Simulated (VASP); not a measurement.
# LuC2 (P6/mmm) in VASP: notebook

LuC2 is run at these levels: LDA; tasks: relaxation of cell and atoms, single point.

All numbers are computed with VASP 6.6.1; they aren't measurements. Logs are shortened: lines on timing, memory, paths and dates and some standing lists are left out, and cuts for length are marked.

## (1) The cell of the first run

The structure is hexagonal, space group P6/mmm (No. 191). Conventional cell: a = 3.290 Å, b = 3.290 Å, c = 3.619 Å, α = 90.00°, β = 90.00°, γ = 120.00°. Within 3.7 Å of Lu (site symmetry 6/mmm) lie 12 C at 2.62 Å and 8 Lu at 3.29 to 3.62 Å. C (site symmetry -6m2) has 3 C at 1.90 Å within 2.5 Å.

## (2) Relaxation of cell and atoms, LDA

File INCAR:

```
ALGO = Normal ; EDIFF = 1E-6
EDIFFG = -0.02 ; ENCUT = 600
GGA = CA ; IBRION = 2
ISIF = 3 ; ISMEAR = -1
LASPH = T ; LCHARG = F
LREAL = F ; LWAVE = F
NELM = 100 ; NSW = 80
PREC = Accurate ; SIGMA = 0.05
```

File KPOINTS:

```
k-points
0
Gamma
  7 7 6
```

File POSCAR:

```
LuC2
1.0
    3.2900000000      0.0000000000      0.0000000000
   -1.6450000000      2.8492235785      0.0000000000
    0.0000000000      0.0000000000      3.6190000000
Lu C
1 2
Direct
    0.0000000000      0.0000000000      0.0000000000
    0.3333333333      0.6666666667      0.5000000000
    0.6666666667      0.3333333333      0.5000000000
```

Potentials or basis: VASP PAW PBE potentials, release 64 (Lu, C).

Run with:

```console
> cat potpaw_PBE.64/Lu/POTCAR potpaw_PBE.64/C/POTCAR > POTCAR
> mpirun -np 1 vasp_std > vasp.out
```

OUTCAR:

```text
EDIFF = 1E-6
   EDIFFG = -0.02
   ENCUT = 600
   GGA = CA
   IBRION = 2
   ISIF = 3
   ISMEAR = -1
   LASPH = T
   LREAL = F
   NELM = 100
   NSW = 80
   PREC = Accurate

 ion  position               nearest neighbor table
   1  0.000  0.000  0.000-   2 2.62   3 2.62   2 2.62   3 2.62   3 2.62   3 2.62   2 2.62   2 2.62
                             3 2.62   3 2.62   2 2.62   2 2.62
   2  0.333  0.667  0.500-   3 1.90   3 1.90   3 1.90   1 2.62   1 2.62   1 2.62   1 2.62   1 2.62
                             1 2.62
   3  0.667  0.333  0.500-   2 1.90   2 1.90   2 1.90   1 2.62   1 2.62   1 2.62   1 2.62   1 2.62
                             1 2.62

  LATTYP: Found a hexagonal cell.
 ALAT       =     3.2900000000
 C/A-ratio  =     1.1000000000

  Lattice vectors:

 A1 = (   3.2900000000,   0.0000000000,   0.0000000000)
 A2 = (  -1.6450000000,   2.8492235785,   0.0000000000)
 A3 = (   0.0000000000,   0.0000000000,   3.6190000000)

Analysis of symmetry for initial positions (statically):
=====================================================================
 Subroutine PRICEL returns:
 Original cell was already a primitive cell.

 Routine SETGRP: Setting up the symmetry group for a
 hexagonal supercell.

 Subroutine GETGRP returns: Found 24 space group operations
 (whereof 24 operations were pure point group operations)
 out of a pool of 24 trial point group operations.

The static configuration has the point symmetry D_6h.

Analysis of symmetry for dynamics (positions and initial velocities):
=====================================================================
 Subroutine PRICEL returns:
 Original cell was already a primitive cell.

 Routine SETGRP: Setting up the symmetry group for a
 hexagonal supercell.

 Subroutine GETGRP returns: Found 24 space group operations
 (whereof 24 operations were pure point group operations)
 out of a pool of 24 trial point group operations.

The dynamic configuration has the point symmetry D_6h.

 Subroutine INISYM returns: Found 24 space group operations
 (whereof 24 operations are pure point group operations),
 and found     1 'primitive' translations

----------------------------------------------------------------------------------------

                                     Primitive cell

  volume of cell :      33.9243

  direct lattice vectors                    reciprocal lattice vectors
     3.290000000  0.000000000  0.000000000     0.303951368  0.175486404  0.000000000
    -1.645000000  2.849223579  0.000000000     0.000000000  0.350972808  0.000000000
     0.000000000  0.000000000  3.619000000     0.000000000  0.000000000  0.276319425

  length of vectors
     3.290000000  3.290000000  3.619000000     0.350972808  0.350972808  0.276319425

  position of ions in fractional coordinates (direct lattice)
     0.000000000  0.000000000  0.000000000
     0.333333333  0.666666667  0.500000000
     0.666666667  0.333333333  0.500000000

  ion indices of the primitive-cell ions
   primitive index   ion index
                 1           1
                 2           2
                 3           3

----------------------------------------------------------------------------------------

 KPOINTS: k-points

Automatic generation of k-mesh.
 Grid dimensions read from file:
 generate k-points for:    7    7    6

 Generating k-lattice:

  Cartesian coordinates                     Fractional coordinates (reciprocal lattice)
     0.043421624  0.025069486  0.000000000     0.142857143 -0.000000000  0.000000000
     0.000000000  0.050138973  0.000000000     0.000000000  0.142857143  0.000000000
     0.000000000  0.000000000  0.046053238     0.000000000  0.000000000  0.166666667

  Length of vectors
     0.050138973  0.050138973  0.046053238

  Shift w.r.t. Gamma in fractional coordinates (k-lattice)
     0.000000000  0.000000000  0.000000000

 Subroutine IBZKPT returns following result:
 ===========================================

 Found     32 irreducible k-points:

 Following reciprocal coordinates:
            Coordinates               Weight
  0.000000  0.000000  0.000000      1.000000
  0.142857  0.000000  0.000000      6.000000
  0.285714  0.000000  0.000000      6.000000
  0.428571  0.000000  0.000000      6.000000
  0.142857  0.142857  0.000000      6.000000
  0.285714  0.142857  0.000000     12.000000
[... 16 lines left out ...]
  0.428571  0.142857  0.333333     12.000000
  0.285714  0.285714  0.333333     12.000000
 [... further k-points ...]
   k-points           NKPTS =     32   k-points in BZ     NKDIM =     32   number of bands    NBANDS=     20
   number of dos      NEDOS =    301   number of ions     NIONS =      3
   total plane-waves  NPLWV =  23520
   dimension x,y,z NGX =    28 NGY =   28 NGZ =   30
   dimension x,y,z NGXF=    56 NGYF=   56 NGZF=   60
   ions per type =               1   2
   NGX,Y,Z   is equivalent  to a cutoff of  14.15, 14.15, 13.78 a.u.
   NGXF,Y,Z  is equivalent  to a cutoff of  28.30, 28.30, 27.56 a.u.
 SYSTEM =  unknown system
   PREC   = accura    normal or accurate (medium, high low for compatibility)
   ISTART =      0    job   : 0-new  1-cont  2-samecut
   ICHARG =      2    charge: 1-file 2-atom 10-const
   ISPIN  =      1    spin polarized calculation?
   LNONCOLLINEAR =      F non collinear calculations
   LSORBIT =      F    spin-orbit coupling
   LASPH  =      T    aspherical Exc in radial PAW
   ENCUT  =  600.0 eV  44.10 Ry    6.64 a.u.   6.57  6.57  7.23*2*pi/ulx,y,z
   NELM   =    100;   NELMIN=  2; NELMDL= -5     # of ELM steps
   EDIFF  = 0.1E-05   stopping-criterion for ELM
   LREAL  =      F    real-space projection
   EDIFFG = -.2E-01   stopping-criterion for IOM
   NSW    =     80    number of steps for IOM
   IBRION =      2    ionic relax: 0-MD 1-quasi-New 2-CG
   NFREE  =      1    steps in history (QN), initial steepest desc. (CG)
   ISIF   =      3    stress and relaxation
   ISYM   =      2    0-nonsym 1-usesym 2-fastsym
   POTIM  = 0.5000    time-step for ionic-motion
   TEBEG  =    0.0;   TEEND  =   0.0 temperature during run
   PSTRESS=    0.0 pullay stress
   NELECT =      33.0000    total number of electrons
   NUPDOWN=      -1.0000    fix difference up-down
   EMIN   =  10.00;   EMAX   =-10.00  energy-range for DOS
   EFERMI =   0.00;   METHOD = LEGACY
   ISMEAR =    -1;   SIGMA  =   0.05  broadening in eV -4-tet -1-fermi 0-gaus
   EFERMI_NEDOS =   21; number of points for ismear=-14 and -15
   IALGO  =     38    algorithm
   IMIX   =      4    mixing-type and parameters
     AMIX     =   0.40;   BMIX     =  1.00
     AMIX_MAG =   1.60;   BMIX_MAG =  1.00
  volume/ion in A,a.u.               =      11.31        76.31
  Fermi-wavevector in a.u.,A,eV,Ry     =   1.622093  3.065312 35.799464  2.631186
  Thomas-Fermi vector in A             =   2.715763
   LORBIT       =      0    0 simple, 1 ext, 2 COOP (PROOUT), +10 PAW based schemes
   GGA     = CA    functional components
   LHFCALC =     F    Hartree Fock is set to
   AEXX    =    0.0000 exact exchange contribution
   IVDW    =     0    specifies the selected vdW correction
   LEPSILON=     F    determine dielectric tensor
   LRPA    =     F    only Hartree local field effects (RPA)
 conjugate gradient relaxation of ions
 non-spin polarized calculation
  energy-cutoff  :      600.00
  volume of cell :       33.92
 maximum number of plane-waves:      1143
 NGX is ok and might be reduce to    28
   NGX = 13   NGY = 13   NGZ = 15

--------------------------------------- Ionic step        1  -------------------------------------------

 number of electron      32.9999998 magnetization

 Free energy of the ion-electron system (eV)
  ---------------------------------------------------
  ext. energy  EPLUGINS =         0.00000000
  ---------------------------------------------------
  free energy    TOTEN  =       -23.15726831 eV

  energy without entropy =      -23.14368808  energy(sigma->0) =      -23.15047820

------------------------ aborting loop because EDIFF is reached ----------------------------------------

  FORCE on cell =-STRESS in cart. coord.  units (eV):
  Direction    XX          YY          ZZ          XY          YZ          ZX
  --------------------------------------------------------------------------------------
  -------------------------------------------------------------------------------------
  Total       -5.4728046     -5.4728046     -5.2009489      0.0000000     -0.0000000     -0.0000000
  in kB     -258.4696273   -258.4696273   -245.6304234      0.0000000     -0.0000000     -0.0000000
  external PRESSURE =    -254.1898927 kB  Pullay stress =       0.0000000 kB
[... 92 lines left out ...]
  FREE ENERGIE OF THE ION-ELECTRON SYSTEM (eV)
  ---------------------------------------------------
  free  energy   TOTEN  =       -23.6995284488 eV

  energy  without entropy=      -23.6908777237  energy(sigma->0) =      -23.69520309

[... ionic steps 4 to 8 ...]

--------------------------------------- Ionic step        9  -------------------------------------------

 number of electron      33.0000003 magnetization

------------------------ aborting loop because EDIFF is reached ----------------------------------------

  FORCE on cell =-STRESS in cart. coord.  units (eV):
  Direction    XX          YY          ZZ          XY          YZ          ZX
  --------------------------------------------------------------------------------------
  -------------------------------------------------------------------------------------
  Total        0.7149352      0.7149352      1.1933233      0.0000000      0.0000000      0.0000000
  in kB       43.4810674     43.4810674     72.5757711      0.0000000      0.0000000      0.0000000
  external PRESSURE =      53.1793020 kB  Pullay stress =       0.0000000 kB
[... 59 lines left out ...]
  energy  without entropy=      -23.8141189063  energy(sigma->0) =      -23.81818997

--------------------------------------- Ionic step       11  -------------------------------------------

 number of electron      33.0000009 magnetization

 Free energy of the ion-electron system (eV)
  ---------------------------------------------------
  ext. energy  EPLUGINS =         0.00000000
  ---------------------------------------------------
  free energy    TOTEN  =       -23.85679534 eV

  energy without entropy =      -23.84987706  energy(sigma->0) =      -23.85333620

 E-fermi :   8.6501     XC(G=0): -14.2806

 val. band max:        8.5831812378   @ k =   0.1429   0.0000   0.3333
 cond. band min:       8.7424015741   @ k =   0.1429   0.1429   0.0000
 fundamental gap:      0.1592203363
 Fermi energy:         8.6500697250

 k-point     1 :       0.0000    0.0000    0.0000
  band No.  band energies     occupation
      1     -47.6295      2.00000
      2     -19.0085      2.00000
      3     -17.5341      2.00000
      4     -17.5341      2.00000
      5     -11.3107      2.00000
      6       1.2647      2.00000
[... 12 lines left out ...]
     19      11.0291      0.00000
[... 513 lines left out ...]
      4     -18.6090      2.00000
      5      -7.0442      2.00000
      6      -5.2363      2.00000
[... 12 lines left out ...]
     19      12.2488      0.00000
     20      13.4453      0.00000

 [... further k-points ...]
[... 5 lines left out ...]
  --------------------------------------------------------------------------------------
  -------------------------------------------------------------------------------------
  Total        0.0067218      0.0067218     -0.0203766      0.0000000     -0.0000000      0.0000000
  in kB        0.3999967      0.3999967     -1.2125538      0.0000000     -0.0000000      0.0000000
  external PRESSURE =      -0.1375201 kB  Pullay stress =       0.0000000 kB
[... 18 lines left out ...]
  FREE ENERGIE OF THE ION-ELECTRON SYSTEM (eV)
  ---------------------------------------------------
  free  energy   TOTEN  =       -23.8567953351 eV

  energy  without entropy=      -23.8498770588  energy(sigma->0) =      -23.85333620

 reached required accuracy - stopping structural energy minimisation
```

It took 9.4 min on 1 thread of AMD EPYC 7R13, shared host; peak memory 0.16 GiB.

Results:

| Quantity | Value |
| --- | --- |
| Free energy | -23.8568 eV |
| Relaxed volume | 8.97 Å³/atom |
| Relaxed cell | a = 2.850 Å, b = 2.850 Å, c = 3.826 Å, α = 90.00°, β = 90.00°, γ = 120.00° |
| Space group after relaxing (to 0.1 Å) | P6/mmm (No. 191) |
| Energy gained by relaxing | 233.2 meV/atom |
| Ionic steps | 11 |
| Pressure after relaxing | 0.0 GPa |
| Band gap on the k mesh | zero (an odd number of electrons rules out a gap without spin polarisation) |

Step by step:
```
step  energy change (eV)  largest force (eV/Å)  pressure (GPa)  volume (Å³)
   1              0.0000                0.0000          -25.42        33.92
   2             -0.4099                0.0000           21.12        25.86
   3             -0.5423                0.0000           -0.12        28.14
   4             -0.5972                0.0000           -0.02        27.80
   5             -0.6327                0.0000            0.36        27.29
   6             -0.6796                0.0000            8.20        26.15
   7             -0.6704                0.0000            1.24        26.79
   8             -0.6865                0.0000            4.33        26.46
   9             -0.6875                0.0000            5.32        26.34
  10             -0.6650                0.0000           -8.12        27.97
  11             -0.6995                0.0000           -0.01        26.92
```

Final structure:
```yaml
crystal:
  lattice:
    - [2.85048, 0.00000, 0.00000]
    - [-1.42524, 2.46859, 0.00000]
    - [0.00000, 0.00000, 3.82626]
  atoms:
    - { symbol: Lu, position: [0.00000, 0.00000, 0.00000] }
    - { symbol: C, position: [0.33333, 0.66667, 0.50000] }
    - { symbol: C, position: [0.66667, 0.33333, 0.50000] }
```

Levels at points of the mesh, in eV from the Fermi level:
```
           k point  band 12  band 13  band 14  band 15  band 16  band 17  band 18  band 19  band 20
(0.00, 0.00, 0.00)    -5.37    -5.37    -5.27    -5.20    -4.23     1.00     2.38     2.38     2.96
(0.00, 0.00, 0.50)    -5.31    -5.20    -5.00    -5.00    -1.47     0.41     0.41     1.29     1.77
```

Caveat: the volume moved by over 15 % at a fixed basis, so the end points are rough; the PAW data sets were made with another functional, which shifts forces and pressure a little; spin-orbit coupling is left out, which moves the levels of the heavy elements.

## (3) Single point, LDA

This run uses another cell than the first one, of 8.90 Å³/atom.

File INCAR:

```
SYSTEM = LuC2
PREC     = Accurate       ! precision mode
ENCUT    = 1300           ! plane-wave cutoff, eV
EDIFF    = 1E-6           ! SCF threshold, eV
ISMEAR   = -1             ! smearing method
SIGMA    = 0.05           ! smearing width, eV
LREAL    = .False.        ! projectors in reciprocal space
LASPH    = .True.         ! aspherical terms in the spheres
NELM     = 120            ! most SCF steps
ALGO     = Normal         ! electronic algorithm
ISIF     = 2              ! what is computed and relaxed
LWAVE    = .False.        ! write WAVECAR
LCHARG   = .True.         ! write CHGCAR
GGA      = CA             ! functional
LELF     = .True.         ! ELF
LVHAR    = .True.       
NBANDS   = 24             ! bands
GGA_COMPAT= .False.
```

File KPOINTS:

```
regular mesh
0
Gamma
  7 7 6
  0 0 0
```

File POSCAR:

```
LuC2
1.0
    2.8441646959      0.0000000000      0.0000000000
   -1.4220823480      2.4631188792      0.0000000000
    0.0000000000      0.0000000000      3.8112985187
Lu C
1 2
Direct
    0.0000000000      0.0000000000      0.0000000000
    0.3333333333      0.6666666667      0.5000000000
    0.6666666667      0.3333333333      0.5000000000
```

Potentials or basis: VASP PAW PBE potentials, release 64 (Lu, C_h).

Run with:

```console
> cat potpaw_PBE.64/Lu/POTCAR potpaw_PBE.64/C_h/POTCAR > POTCAR
> mpirun -np 1 vasp_std > vasp.out
```

OUTCAR:

```text
SYSTEM = LuC2
   PREC = Accurate
   ENCUT = 1300
   EDIFF = 1E-6
   ISMEAR = -1
   LREAL = .False.
   LASPH = .True.
   NELM = 120
   ISIF = 2
   GGA = CA

 ion  position               nearest neighbor table
   1  0.000  0.000  0.000-   2 2.52   3 2.52   2 2.52   3 2.52   3 2.52   3 2.52   2 2.52   2 2.52
                             3 2.52   3 2.52   2 2.52   2 2.52
   2  0.333  0.667  0.500-   1 2.52   1 2.52   1 2.52   1 2.52   1 2.52   1 2.52
   3  0.667  0.333  0.500-   1 2.52   1 2.52   1 2.52   1 2.52   1 2.52   1 2.52

  LATTYP: Found a hexagonal cell.
 ALAT       =     2.8441646959
 C/A-ratio  =     1.3400414273

[... 835 lines left out ...]
     24      18.9940      0.00000

 [... further k-points ...]
[... 5 lines left out ...]
  --------------------------------------------------------------------------------------
  -------------------------------------------------------------------------------------
  Total        0.3175387      0.3175387      0.3743844     -0.0000000     -0.0000000      0.0000000
  in kB       19.0543531     19.0543531     22.4654578     -0.0000000     -0.0000000      0.0000000
  external PRESSURE =      20.1913880 kB  Pullay stress =       0.0000000 kB

 VOLUME and BASIS-vectors are now :
 -----------------------------------------------------------------------------
  energy-cutoff  :     1300.00
  volume of cell :       26.70
      direct lattice vectors                 reciprocal lattice vectors
     2.844164696  0.000000000  0.000000000     0.351597079  0.202994668  0.000000000
    -1.422082348  2.463118879  0.000000000     0.000000000  0.405989337  0.000000000
     0.000000000  0.000000000  3.811298519     0.000000000  0.000000000  0.262377768

 POSITION                                       TOTAL-FORCE (eV/Angst)
 -----------------------------------------------------------------------------------
      0.00000      0.00000      0.00000        -0.000000      0.000000      0.000000
     -0.00000      1.64208      1.90565        -0.000000     -0.000000     -0.000000
      1.42208      0.82104      1.90565         0.000000      0.000000      0.000000
 -----------------------------------------------------------------------------------
    total drift:                                0.000000     -0.000000      0.000000

  FREE ENERGIE OF THE ION-ELECTRON SYSTEM (eV)
  ---------------------------------------------------
  free  energy   TOTEN  =       -23.8630363912 eV

  energy  without entropy=      -23.8561989839  energy(sigma->0) =      -23.85961769
```

Run time: 68 s. Hardware: 1 thread of Intel Xeon Platinum 8259CL at 2.50GHz (Skylake/Cascade Lake), shared host; peak memory 0.29 GiB.

Results:

```yaml
Free_energy: -23.8630 eV
Pressure: 2.0 GPa
Band_gap_on_the_k_mesh: zero (an odd number of electrons rules out a gap without spin polarisation)
```

Stress tensor (GPa, compression positive):
```
1.91 0.00 0.00
0.00 1.91 0.00
0.00 0.00 2.25
```

Caveat: the k points lie up to 0.36 Å⁻¹ apart, too coarse for converged energies and pressures of a metal; the PAW data sets were made with another functional, which shifts forces and pressure a little; spin-orbit coupling is left out, which moves the levels of the heavy elements.

(Continued in part 2 of 2.)

The gap in the log of VASP goes by the Fermi energy; the results here count the filled bands.